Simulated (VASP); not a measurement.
# CdHOF (P1) in VASP: single point with r2SCAN

Aim: the single point of CdHOF with r2SCAN.

Program: VASP 6.6.1. These are calculated values, not measurements. Logs are shortened: lines on timing, memory, paths and dates and some standing lists are left out, and cuts for length are marked.

## (1) Starting point

The typed cell holds 8 atoms: a = 3.317 Å, b = 3.288 Å, c = 9.380 Å, α = 87.94°, β = 87.62°, γ = 59.54°.

The cell was built by a generator and needn't be a form met in nature.

## (2) Single point, r2SCAN

Contents of POSCAR:

```
CdHOF
1.0
    1.6538805000      2.8740812300      0.0691138100
   -1.6255938000      2.8577507800      0.0594127100
    0.0272227100      0.2082196600      9.3777677800
Cd F O H
2 2 2 2
Direct
    0.3598110000      0.3172270000      0.9957710000
    0.6295430000      0.6831280000      0.5007520000
    0.3369440000      0.3401510000      0.3375040000
    0.6351620000      0.6960140000      0.8387590000
    0.0273000000      0.9850930000      0.0961340000
    0.0145000000      0.0337680000      0.6037840000
    0.9910250000      0.0574190000      0.9955240000
    0.0129070000      0.9840010000      0.5063010000
```

Contents of INCAR.step1:

```
SYSTEM = CdHOF
PREC = Accurate
ENCUT = 520
ISMEAR = -1
SIGMA = 0.0198
LREAL = .FALSE.
LASPH = .TRUE.
NELM = 100
NBANDS = 36
GGA = PE
ALGO = Normal
EDIFF = 1E-4
LWAVE = .TRUE.
LCHARG = .FALSE.
```

Contents of INCAR.step2:

```
SYSTEM = CdHOF
PREC = Accurate
ENCUT = 520
EDIFF = 1E-7
ISMEAR = -1
SIGMA = 0.0198
LREAL = .FALSE.
LASPH = .TRUE.
NELM = 100
ALGO = Normal
ISIF = 2
LWAVE = .FALSE.
LCHARG = .TRUE.
METAGGA = R2SCAN
LMIXTAU = .TRUE.
LELF = .TRUE.
LVHAR = .TRUE.
NBANDS = 36
ISTART = 1
```

Contents of KPOINTS:

```
Automatic mesh
0
Gamma
  6 6 2
  0 0.5 0
```

Potentials or basis: VASP PAW PBE potentials, release 64 (Cd, F, O, H).

Run with:

```console
$ cat potpaw_PBE.64/Cd/POTCAR potpaw_PBE.64/F/POTCAR potpaw_PBE.64/O/POTCAR potpaw_PBE.64/H/POTCAR > POTCAR
$ cp INCAR.step1 INCAR
$ mpirun -np 1 vasp_std > vasp.out
$ cp INCAR.step2 INCAR
$ mpirun -np 1 vasp_std > vasp.out
```

OUTCAR:

```text
SYSTEM = CdHOF
   PREC = Accurate
   ENCUT = 520
   EDIFF = 1E-7
   ISMEAR = -1
   LREAL = .FALSE.
   LASPH = .TRUE.
   NELM = 100
   ISIF = 2
   METAGGA = R2SCAN
   ISTART = 1

 ion  position               nearest neighbor table
   1  0.360  0.317  0.996-   7 1.81   7 1.82   5 2.09   7 2.10   5 2.13   5 2.15   4 2.32   4 2.34
                             4 2.57
   2  0.630  0.683  0.501-   8 1.76   8 1.97   8 1.98   6 1.99   6 2.08   6 2.36   3 2.39   3 2.43
                             3 2.50
   3  0.337  0.340  0.338-   2 2.39   2 2.43   2 2.50
   4  0.635  0.696  0.839-   1 2.32   1 2.34   1 2.57
   5  0.027  0.985  0.096-   7 0.96   1 2.09   1 2.13   1 2.15
   6  0.014  0.034  0.604-   8 0.94   2 1.99   2 2.08   2 2.36
   7  0.991  0.057  0.996-   5 0.96   1 1.81   1 1.82   1 2.10
   8  0.013  0.984  0.506-   6 0.94   2 1.76   2 1.97   2 1.98

  Warning from LATTYP: Got some problem with cell dimensions!
  Tried to take original basis but could not verify dimensions!
  LATTYP: Found a triclinic cell.
 ALAT       =     3.3166911740
 B/A-ratio  =     0.9887955000
 C/A-ratio  =     2.8281555661
 COS(alpha) =     0.0059699932
 COS(beta)  =     0.0415158108
 COS(gamma) =     0.5030220280

  Lattice vectors:

 A1 = (  -1.6538805000,  -2.8740812300,  -0.0691138100)
 A2 = (  -3.2794743000,  -0.0163304500,  -0.0097011000)
 A3 = (  -0.0272227100,  -0.2082196600,  -9.3777677800)

Analysis of symmetry for initial positions (statically):
=====================================================================
 Subroutine PRICEL returns:
 Original cell was already a primitive cell.

 Routine SETGRP: Setting up the symmetry group for a
 triclinic supercell.

 Subroutine GETGRP returns: Found  1 space group operations
 (whereof  1 operations were pure point group operations)
 out of a pool of  2 trial point group operations.

The static configuration has the point symmetry C_1 .

Analysis of symmetry for dynamics (positions and initial velocities):
=====================================================================
 Subroutine PRICEL returns:
 Original cell was already a primitive cell.

 Routine SETGRP: Setting up the symmetry group for a
 triclinic supercell.

 Subroutine GETGRP returns: Found  1 space group operations
 (whereof  1 operations were pure point group operations)
 out of a pool of  2 trial point group operations.

The dynamic configuration has the point symmetry C_1 .

 Subroutine INISYM returns: Found  1 space group operations
 (whereof  1 operations are pure point group operations),
 and found     1 'primitive' translations

----------------------------------------------------------------------------------------

                                     Primitive cell

  volume of cell :      88.0921

  direct lattice vectors                    reciprocal lattice vectors
     1.653880500  2.874081230  0.069113810     0.304079083  0.173069614 -0.004725469
    -1.625593800  2.857750780  0.059412710    -0.305794597  0.176041134 -0.003021046
     0.027222710  0.208219660  9.377767780    -0.000303695 -0.002390823  0.106689151

  length of vectors
     3.316691174  3.288285966  9.380118605     0.349913575  0.352859665  0.106716368

  position of ions in fractional coordinates (direct lattice)
     0.359811000  0.317227000  0.995771000
     0.629543000  0.683128000  0.500752000
     0.336944000  0.340151000  0.337504000
     0.635162000  0.696014000  0.838759000
     0.027300000  0.985093000  0.096134000
     0.014500000  0.033768000  0.603784000
     0.991025000  0.057419000  0.995524000
     0.012907000  0.984001000  0.506301000

  ion indices of the primitive-cell ions
   primitive index   ion index
                 1           1
                 2           2
                 3           3
                 4           4
                 5           5
                 6           6
                 7           7
                 8           8

----------------------------------------------------------------------------------------

 KPOINTS: Automatic mesh

Automatic generation of k-mesh.
 Grid dimensions read from file:
 generate k-points for:    6    6    2

 Generating k-lattice:

  Cartesian coordinates                     Fractional coordinates (reciprocal lattice)
     0.050679847  0.028844936 -0.000787578     0.166666667 -0.000000000 -0.000000000
    -0.050965766  0.029340189 -0.000503508     0.000000000  0.166666667  0.000000000
    -0.000151847 -0.001195411  0.053344576     0.000000000  0.000000000  0.500000000

  Length of vectors
     0.058318929  0.058809944  0.053358184

  Shift w.r.t. Gamma in fractional coordinates (k-lattice)
     0.000000000  0.500000000  0.000000000

 Subroutine IBZKPT returns following result:
 ===========================================

 Found     36 irreducible k-points:

 Following reciprocal coordinates:
            Coordinates               Weight
  0.000000  0.083333  0.000000      2.000000
  0.166667  0.083333  0.000000      2.000000
  0.333333  0.083333  0.000000      2.000000
  0.500000  0.083333  0.000000      2.000000
 -0.333333  0.083333  0.000000      2.000000
 -0.166667  0.083333 -0.000000      2.000000
[... 16 lines left out ...]
 -0.333333  0.083333  0.500000      2.000000
 -0.166667  0.083333  0.500000      2.000000
 [... further k-points ...]
   k-points           NKPTS =     36   k-points in BZ     NKDIM =     36   number of bands    NBANDS=     36
   number of dos      NEDOS =    301   number of ions     NIONS =      8
   total plane-waves  NPLWV =  47040
   dimension x,y,z NGX =    28 NGY =   24 NGZ =   70
   dimension x,y,z NGXF=    56 NGYF=   48 NGZF=  140
   ions per type =               2   2   2   2
   NGX,Y,Z   is equivalent  to a cutoff of  14.03, 12.13, 12.41 a.u.
   NGXF,Y,Z  is equivalent  to a cutoff of  28.07, 24.27, 24.81 a.u.
 SYSTEM =  CdHOF
   PREC   = accura    normal or accurate (medium, high low for compatibility)
   ISTART =      1    job   : 0-new  1-cont  2-samecut
   ICHARG =      0    charge: 1-file 2-atom 10-const
   ISPIN  =      1    spin polarized calculation?
   LNONCOLLINEAR =      F non collinear calculations
   LSORBIT =      F    spin-orbit coupling
   LASPH  =      T    aspherical Exc in radial PAW
   ENCUT  =  520.0 eV  38.22 Ry    6.18 a.u.   6.17  6.11 17.44*2*pi/ulx,y,z
   NELM   =    100;   NELMIN=  2; NELMDL=  0     # of ELM steps
   EDIFF  = 0.1E-06   stopping-criterion for ELM
   LREAL  =      F    real-space projection
   EDIFFG = 0.1E-05   stopping-criterion for IOM
   NSW    =      0    number of steps for IOM
   IBRION =     -1    ionic relax: 0-MD 1-quasi-New 2-CG
   NFREE  =      0    steps in history (QN), initial steepest desc. (CG)
   ISIF   =      2    stress and relaxation
   ISYM   =      2    0-nonsym 1-usesym 2-fastsym
   POTIM  = 0.5000    time-step for ionic-motion
   TEBEG  =    0.0;   TEEND  =   0.0 temperature during run
   PSTRESS=    0.0 pullay stress
   NELECT =      52.0000    total number of electrons
   NUPDOWN=      -1.0000    fix difference up-down
   EMIN   =  10.00;   EMAX   =-10.00  energy-range for DOS
   EFERMI =   0.00;   METHOD = LEGACY
   ISMEAR =    -1;   SIGMA  =   0.02  broadening in eV -4-tet -1-fermi 0-gaus
   EFERMI_NEDOS =   21; number of points for ismear=-14 and -15
   IALGO  =     38    algorithm
   IMIX   =      4    mixing-type and parameters
     AMIX     =   0.40;   BMIX     =  1.00
     AMIX_MAG =   1.60;   BMIX_MAG =  1.00
  volume/ion in A,a.u.               =      11.01        74.31
  Fermi-wavevector in a.u.,A,eV,Ry     =   1.373295  2.595150 25.659743  1.885938
  Thomas-Fermi vector in A             =   2.498824
   LORBIT       =      0    0 simple, 1 ext, 2 COOP (PROOUT), +10 PAW based schemes
   METAGGA = R2SCAN    functional components
   LHFCALC =     F    Hartree Fock is set to
   AEXX    =    0.0000 exact exchange contribution
   IVDW    =     0    specifies the selected vdW correction
   LEPSILON=     F    determine dielectric tensor
   LRPA    =     F    only Hartree local field effects (RPA)
 non-spin polarized calculation
  energy-cutoff  :      520.00
  volume of cell :       88.09
 maximum number of plane-waves:      2389
 NGX is ok and might be reduce to    28
   NGX = 13   NGY = 13   NGZ = 35

 number of electron      52.0000008 magnetization

 Free energy of the ion-electron system (eV)
  ---------------------------------------------------
  ext. energy  EPLUGINS =         0.00000000
  ---------------------------------------------------
  free energy    TOTEN  =       -72.17426377 eV

  energy without entropy =      -72.17426377  energy(sigma->0) =      -72.17426377

 E-fermi :  -0.6542     XC(G=0): -10.6389

 val. band max:       -1.1197537084   @ k =   0.0000   0.0833   0.0000
 cond. band min:       1.7109769808   @ k =   0.0000   0.0833   0.0000
 fundamental gap:      2.8307306892
 Fermi energy:        -0.6542200651

 k-point     1 :       0.0000    0.0833    0.0000
  band No.  band energies     occupation
      1     -22.9952      2.00000
      2     -22.8386      2.00000
      3     -22.0641      2.00000
      4     -21.5959      2.00000
      5      -9.2490      2.00000
      6      -9.1278      2.00000
[... 28 lines left out ...]
     35      14.4186      0.00000
     36      14.7042      0.00000

 k-point     2 :       0.1667    0.0833    0.0000
  band No.  band energies     occupation
      1     -22.9670      2.00000
      2     -22.8120      2.00000
      3     -22.0542      2.00000
      4     -21.5768      2.00000
      5      -9.0916      2.00000
      6      -8.9574      2.00000
[... 28 lines left out ...]
     35      14.3247      0.00000
     36      14.7436      0.00000
[... 817 lines left out ...]
     35      13.4126      0.00000
     36      13.6657      0.00000

 k-point    24 :      -0.1667    0.0833    0.5000
  band No.  band energies     occupation
      1     -22.9107      2.00000
      2     -22.7631      2.00000
      3     -22.0239      2.00000
      4     -21.5590      2.00000
      5      -9.1214      2.00000
      6      -8.9453      2.00000
[... 28 lines left out ...]
     35      13.7061      0.00000
     36      14.2134      0.00000

 [... further k-points ...]

------------------------ aborting loop because EDIFF is reached ----------------------------------------

  FORCE on cell =-STRESS in cart. coord.  units (eV):
  Direction    XX          YY          ZZ          XY          YZ          ZX
  --------------------------------------------------------------------------------------
  -------------------------------------------------------------------------------------
  Total       21.3882478     18.3824764      0.0221872      3.7096361     -1.3019897     -1.1943138
  in kB      388.9994895    334.3319194      0.4035296     67.4691341    -23.6799826    -21.7216234
  external PRESSURE =     241.2449795 kB  Pullay stress =       0.0000000 kB

 VOLUME and BASIS-vectors are now :
 -----------------------------------------------------------------------------
  energy-cutoff  :      520.00
  volume of cell :       88.09
      direct lattice vectors                 reciprocal lattice vectors
     1.653880500  2.874081230  0.069113810     0.304079083  0.173069614 -0.004725469
    -1.625593800  2.857750780  0.059412710    -0.305794597  0.176041134 -0.003021046
     0.027222710  0.208219660  9.377767780    -0.000303695 -0.002390823  0.106689151

 POSITION                                       TOTAL-FORCE (eV/Angst)
 -----------------------------------------------------------------------------------
      0.10651      2.14802      9.38182        -0.861301      0.893781     -1.347357
     -0.05567      3.86583      4.78003         2.248037      2.410862     -2.408368
      0.01351      2.01075      3.20853        -0.080406     -0.057698      1.698397
     -0.05812      3.98919      7.95094         0.223012      0.024941      1.211351
     -1.55359      2.91363      0.96194         0.195557     -0.588435      1.524980
     -0.01448      0.26389      5.66515        -1.397114     -1.089538      3.328384
      1.57280      3.21966      9.40770         0.454001     -0.320516     -1.356229
     -1.56446      2.95455      4.80733        -0.781785     -1.273396     -2.651157
 -----------------------------------------------------------------------------------
    total drift:                                0.000999      0.000768      0.000020

  FREE ENERGIE OF THE ION-ELECTRON SYSTEM (eV)
  ---------------------------------------------------
  free  energy   TOTEN  =       -72.1742637747 eV

  energy  without entropy=      -72.1742637747  energy(sigma->0) =      -72.17426377
```

It took 4.9 min on 1 thread of Intel Xeon Platinum 8488C (Sapphire Rapids), shared host; peak memory 0.28 GiB.

Results:

| Item | Value |
| --- | --- |
| Free energy | -72.1743 eV |
| Pressure | 24.1 GPa |
| Largest force | 4.082 eV/Å |
| Band gap on the k mesh | 2.83 eV, direct |

Forces on the atoms (eV/Å):
```
Cd  -0.861  0.894 -1.347
Cd   2.248  2.411 -2.408
F   -0.080 -0.058  1.698
F    0.223  0.025  1.211
O    0.196 -0.588  1.525
O   -1.397 -1.090  3.328
H    0.454 -0.321 -1.356
H   -0.782 -1.273 -2.651
```

Stress tensor (GPa, compression positive):
```
38.90  6.75 -2.17
 6.75 33.43 -2.37
-2.17 -2.37  0.04
```

Levels at points of the mesh, in eV from the valence-band top:
```tsv
k point	band 23	band 24	band 25	band 26	band 27	band 28	band 29	band 30
(0.00, 0.08, 0.00)	-0.50	-0.28	-0.17	0.00	2.83	4.05	7.92	8.50
```

Caveat: so large a pressure means that the cell lies far from this level's equilibrium, or that cutoff or potentials fall short; the potentials were made for another functional, which shifts forces and pressure.
